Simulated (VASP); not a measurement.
OSZICAR of a VASP run on Ta (bcc):

OSZICAR:
```
       N       E                     dE             d eps       ncg     rms          rms(c)
DAV:   1    -0.920162390307E+01   -0.92016E+01   -0.67724E+03  2618   0.121E+03
DAV:   2    -0.695400014255E+02   -0.60338E+02   -0.59298E+02  3273   0.256E+02
DAV:   3    -0.703087554681E+02   -0.76875E+00   -0.73699E+00  3035   0.285E+01
DAV:   4    -0.703158509279E+02   -0.70955E-02   -0.70918E-02  3043   0.195E+00
DAV:   5    -0.703158882888E+02   -0.37361E-04   -0.37360E-04  3034   0.126E-01    0.166E+01
DAV:   6    -0.661116724312E+02    0.42042E+01   -0.18041E+00  2733   0.198E+01    0.674E+00
DAV:   7    -0.666914493276E+02   -0.57978E+00   -0.24081E-01  2699   0.693E+00    0.172E+00
DAV:   8    -0.665270060446E+02    0.16444E+00   -0.34256E-01  2657   0.843E+00    0.552E-01
DAV:   9    -0.665724203493E+02   -0.45414E-01   -0.12122E-01  2623   0.442E+00    0.785E-01
DAV:  10    -0.665955911510E+02   -0.23171E-01   -0.69961E-02  2619   0.424E+00    0.200E-01
DAV:  11    -0.666032320215E+02   -0.76409E-02   -0.46376E-02  2646   0.287E+00    0.253E-01
DAV:  12    -0.666144744835E+02   -0.11242E-01   -0.10895E-02  2708   0.159E+00    0.227E-01
DAV:  13    -0.666167823846E+02   -0.23079E-02   -0.50374E-02  2618   0.243E+00    0.633E-02
DAV:  14    -0.666017901551E+02    0.14992E-01   -0.30245E-02  2612   0.223E+00    0.617E-02
DAV:  15    -0.666032854192E+02   -0.14953E-02   -0.18895E-03  2652   0.582E-01    0.405E-02
DAV:  16    -0.666017108360E+02    0.15746E-02   -0.26414E-03  2618   0.706E-01    0.242E-02
DAV:  17    -0.666017165519E+02   -0.57159E-05   -0.31506E-04  2642   0.300E-01    0.248E-02
DAV:  18    -0.666016465954E+02    0.69956E-04   -0.73183E-05  2644   0.130E-01    0.133E-02
DAV:  19    -0.666016189842E+02    0.27611E-04   -0.51731E-05  2636   0.109E-01    0.579E-03
DAV:  20    -0.666016156762E+02    0.33080E-05   -0.84312E-06  2663   0.420E-02    0.339E-03
DAV:  21    -0.666016159096E+02   -0.23338E-06   -0.12840E-06  2681   0.189E-02    0.280E-03
DAV:  22    -0.666016159820E+02   -0.72397E-07   -0.50257E-07  2675   0.110E-02
   1 F= -.66601616E+02 E0= -.66601265E+02  d E =-.105167E-02
```

### Question
Which electronic solver shows in the log?

### Answer
It is blocked Davidson (ALGO = Normal, or the opening steps of other solvers). The INCAR had ALGO = Normal.

### Question
Can the final energy be trusted as converged?

### Answer
The run converged. It stopped with EDIFF = 1E-7, NELM = 100 (SCAN meta-GGA, plane waves, VASP's PBE PAW potentials (set 64)).

The compound is Ta in the bcc structure. This cell is one point of a volume scan, at 0.97 of the reference volume.
